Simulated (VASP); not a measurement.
OSZICAR of a VASP run on SnO (litharge):

File OSZICAR:
```
       N       E                     dE             d eps       ncg     rms          rms(c)
DAV:   1     0.420617301551E+03    0.42062E+03   -0.22494E+04  2320   0.274E+03
DAV:   2     0.339083553042E+02   -0.38671E+03   -0.37973E+03  2480   0.608E+02
DAV:   3    -0.240098082530E+02   -0.57918E+02   -0.57012E+02  2808   0.200E+02
DAV:   4    -0.263555237679E+02   -0.23457E+01   -0.23428E+01  2568   0.449E+01
DAV:   5    -0.264224023983E+02   -0.66879E-01   -0.66872E-01  3104   0.761E+00    0.117E+01
DAV:   6    -0.227113169362E+02    0.37111E+01   -0.25379E+01  3920   0.522E+01    0.471E+00
DAV:   7    -0.227108052708E+02    0.51167E-03   -0.22798E+00  2608   0.995E+00    0.259E+00
DAV:   8    -0.227177584184E+02   -0.69531E-02   -0.63274E-01  3536   0.602E+00    0.111E+00
DAV:   9    -0.226921414715E+02    0.25617E-01   -0.20186E-01  3528   0.440E+00    0.266E-01
DAV:  10    -0.226945894900E+02   -0.24480E-02   -0.21245E-02  3184   0.129E+00    0.207E-01
DAV:  11    -0.226936471853E+02    0.94230E-03   -0.70949E-03  3560   0.817E-01    0.327E-02
DAV:  12    -0.226937426595E+02   -0.95474E-04   -0.78776E-04  2560   0.180E-01    0.520E-02
DAV:  13    -0.226937137066E+02    0.28953E-04   -0.19770E-04  3544   0.160E-01    0.654E-03
DAV:  14    -0.226937152325E+02   -0.15258E-05   -0.17215E-05  3096   0.406E-02    0.392E-03
DAV:  15    -0.226937152419E+02   -0.94369E-08   -0.13800E-06  3208   0.944E-03    0.156E-03
DAV:  16    -0.226937153869E+02   -0.14498E-06   -0.58291E-08  1640   0.227E-03    0.158E-03
DAV:  17    -0.226937153430E+02    0.43873E-07   -0.18845E-07  1736   0.483E-03
   1 F= -.22693715E+02 E0= -.22693715E+02  d E =-.827162E-09
```

Which electronic solver shows in the log?

It is blocked Davidson (ALGO = Normal, or the opening steps of other solvers). The INCAR had ALGO = Normal.

Can the final energy be trusted as converged?

The calculation finished and met its thresholds. It stopped with EDIFF = 1E-7, NELM = 100 (PBE GGA, plane waves, VASP's PBE PAW potentials (set 64)). Without a dispersion term in the relaxation, distances and binding between the weakly bound layers, chains or molecules are unreliable, and so is what depends on them.

The compound is SnO in the litharge structure. This cell was strained or had an atom moved on purpose.
